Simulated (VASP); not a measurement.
Computed with LDA (Ceperley-Alder, Perdew-Zunger), VASP's LDA PAW potentials (set 64) (plane waves; VASP).

VASP ran on this input.

### KPOINTS_OPT
```
k-points along high-symmetry lines
15
Line-mode
Reciprocal
  0.000000   0.000000   0.000000 ! GAMMA
  0.500000   0.500000   0.000000 ! S

  0.000000   0.000000   0.000000 ! GAMMA
  0.000000   0.000000   0.500000 ! Z

  0.000000   0.000000   0.000000 ! GAMMA
  0.500000   0.000000   0.000000 ! X

  0.000000   0.000000   0.000000 ! GAMMA
  0.000000   0.500000   0.000000 ! Y

  0.000000   0.000000   0.000000 ! GAMMA
  0.500000   0.000000   0.500000 ! U

  0.000000   0.000000   0.000000 ! GAMMA
  0.000000   0.500000   0.500000 ! T

  0.500000   0.500000   0.000000 ! S
  0.500000   0.500000   0.500000 ! R

  0.000000   0.000000   0.500000 ! Z
  0.500000   0.500000   0.500000 ! R
```

### INCAR
```
ALGO = Normal
EDIFF = 1E-6
ENCUT = 520
ISIF = 2
ISMEAR = 0
LASPH = .TRUE.
LCHARG = .FALSE.
LMAXMIX = 4
LORBIT = 11
LREAL = .FALSE.
LWAVE = .TRUE.
NELM = 100
PREC = Accurate
SIGMA = 0.05
SYSTEM = GaN
```

File KPOINTS:
```
Regular mesh
0
G
  7 7 5
```

POSCAR:
```
GaN
1
    3.1885284754     0.0000000000     0.0000000000
    0.0000000000     3.1885284754     0.0000000000
    0.0000000000     0.0000000000     4.4112775842
Ga N
2 2
Direct
  0.0000000000   0.0000000000   0.0000000000
  0.5000000000   0.5000000000   0.5000000000
  0.5000000000   0.0000000000   0.2500000000
  0.0000000000   0.5000000000   0.7500000000
```

POTCAR, in this order: Ga_d N (LDA.64 set). Program: vasp_std.

What VASP printed:

### OSZICAR
```
       N       E                     dE             d eps       ncg     rms          rms(c)
DAV:   1     0.255645065553E+03    0.25565E+03   -0.18886E+04  1456   0.300E+03
DAV:   2     0.104092625284E+01   -0.25460E+03   -0.24660E+03  1434   0.507E+02
DAV:   3    -0.305271651172E+02   -0.31568E+02   -0.31176E+02  1464   0.147E+02
DAV:   4    -0.319618982370E+02   -0.14347E+01   -0.14300E+01  1840   0.311E+01
DAV:   5    -0.319812720424E+02   -0.19374E-01   -0.19364E-01  1470   0.357E+00    0.107E+01
DAV:   6    -0.279007212758E+02    0.40806E+01   -0.15367E+01  2404   0.592E+01    0.320E+00
DAV:   7    -0.279401467631E+02   -0.39425E-01   -0.14393E+00  1410   0.970E+00    0.257E+00
DAV:   8    -0.279037681701E+02    0.36379E-01   -0.33119E-01  2278   0.747E+00    0.104E+00
DAV:   9    -0.278795882175E+02    0.24180E-01   -0.11329E-01  2308   0.557E+00    0.318E-01
DAV:  10    -0.278807029710E+02   -0.11148E-02   -0.59219E-03  1626   0.835E-01    0.131E-01
DAV:  11    -0.278801969005E+02    0.50607E-03   -0.25606E-03  2166   0.955E-01    0.267E-02
DAV:  12    -0.278802240343E+02   -0.27134E-04   -0.27461E-04  1362   0.119E-01    0.291E-02
DAV:  13    -0.278802148651E+02    0.91692E-05   -0.65520E-05  2134   0.112E-01    0.153E-02
DAV:  14    -0.278802162955E+02   -0.14304E-05   -0.10251E-05  1954   0.320E-02    0.176E-02
DAV:  15    -0.278802147354E+02    0.15601E-05   -0.30594E-06  1266   0.227E-02    0.729E-03
DAV:  16    -0.278802144569E+02    0.27850E-06   -0.12561E-06   696   0.101E-02
   1 F= -.27880214E+02 E0= -.27880214E+02  d E =-.432218E-13
       N       E                     dE             ncg
       N       E                     dE             ncg
       N       E                     dE             ncg
       N       E                     dE             ncg
```

### OUTCAR
```
------------------------ aborting loop because EDIFF is reached ----------------------------------------
  FORCE on cell =-STRESS in cart. coord.  units (eV):
  Direction    XX          YY          ZZ          XY          YZ          ZX
  --------------------------------------------------------------------------------------
  Total       -0.7399538     -0.7399538      0.0127485      0.0000000     -0.0000000      0.0000000
  in kB      -26.4344462    -26.4344462      0.4554340      0.0000000     -0.0000000      0.0000000
  external PRESSURE =     -17.4711528 kB  Pullay stress =       0.0000000 kB
  volume of cell :       44.85
      direct lattice vectors                 reciprocal lattice vectors
     3.188528475  0.000000000  0.000000000     0.313624297  0.000000000  0.000000000
     0.000000000  3.188528475  0.000000000     0.000000000  0.313624297  0.000000000
     0.000000000  0.000000000  4.411277584     0.000000000  0.000000000  0.226691697
  FREE ENERGIE OF THE ION-ELECTRON SYSTEM (eV)
  ---------------------------------------------------
  free  energy   TOTEN  =       -27.8802144569 eV

  energy  without entropy=      -27.8802144569  energy(sigma->0) =      -27.88021446

 total charge

# of ion       s       p       d       tot
------------------------------------------
    1        0.802   0.934  10.188  11.925
    2        0.802   0.934  10.188  11.925
    3        1.209   2.500   0.000   3.710
    4        1.209   2.500   0.000   3.710
--------------------------------------------------
tot          4.023   6.869  20.377  31.269
```
(Selected blocks of OUTCAR.)

The compound is GaN in the zinc blende structure, a metastable form; wurtzite is the usual one. This cell is a film held at an in-plane strain of +1 % and +1 %.
